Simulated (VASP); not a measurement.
VASP runs on RbBr (space group Fm-3m) share one base input (PBE GGA, plane waves, VASP's PBE PAW potentials (set 64)) and change the settings named in each case.

**POSCAR**
```
RbBr
1
    0.0000000000     3.4524940000     3.4524940000
    3.4524940000     0.0000000000     3.4524940000
    3.4524940000     3.4524940000     0.0000000000
Rb Br
1 1
Direct
  0.0000000000   0.0000000000   0.0000000000
  0.5000000000   0.5000000000   0.5000000000
```

**KPOINTS**
```
K-points
0
G
  7 7 7
0 0 0
```

**INCAR**
```
SIGMA  =  0.01   # width (eV)
EDIFF  =  1E-6   # SCF stop (eV)
LCHARG  =  F
GGA  =  PE   # PBE
SYSTEM  =  RbBr
PREC  =  Accurate
LMAXMIX  =  4   # l cut-off of mixed one-centre charges
ISIF  =  2   # forces and stress, cell fixed
ISMEAR  =  0
NELM  =  100   # most electronic steps
ALGO  =  Normal   # blocked Davidson
LWAVE  =  F
ENCUT  =  300
LASPH  =  T
LREAL  =  F   # projection in real space or not
```

POTCAR, in this order: Rb_sv Br (PBE.64 set). Program: vasp_std.

```json
[
 {"change": "base run", "E(σ→0) (eV/atom)": "-3.0535", "pressure (GPa)": "0.63"},
 {"change": "GGA = PS", "E(σ→0) (eV/atom)": "-3.1770", "pressure (GPa)": "[?]"},
 {"change": "GGA_COMPAT = .FALSE., LNONCOLLINEAR = .TRUE., LSORBIT = .TRUE., MAGMOM = 0.0 0.0 0.0 0.0 0.0 0.0, program vasp_ncl", "E(σ→0) (eV/atom)": "-3.0792", "pressure (GPa)": "0.63"},
 {"change": "KPOINTS 4×4×4 Γ-centred mesh", "E(σ→0) (eV/atom)": "-3.0534", "pressure (GPa)": "0.63"}
]
```

Question: Some entries are withheld; supply them.

Answer: 
- GGA = PS, pressure (GPa): -0.35

Energies of different potentials or functionals have different zeros.  At 300 eV the pressure can carry a Pulay error.

Left out are runs that ran out of time, are held back, or changed the cell or the kind of run, fixed moments of cells without a moment, rows past the twelfth, gaps on odd meshes, pressures of charged cells and columns that move by less than the noise.

The structure comes from a computed database's RbBr entry; how it stands against other phases isn't given here. The cell was not relaxed at this level, its lattice was scaled by up to 2.5 %.
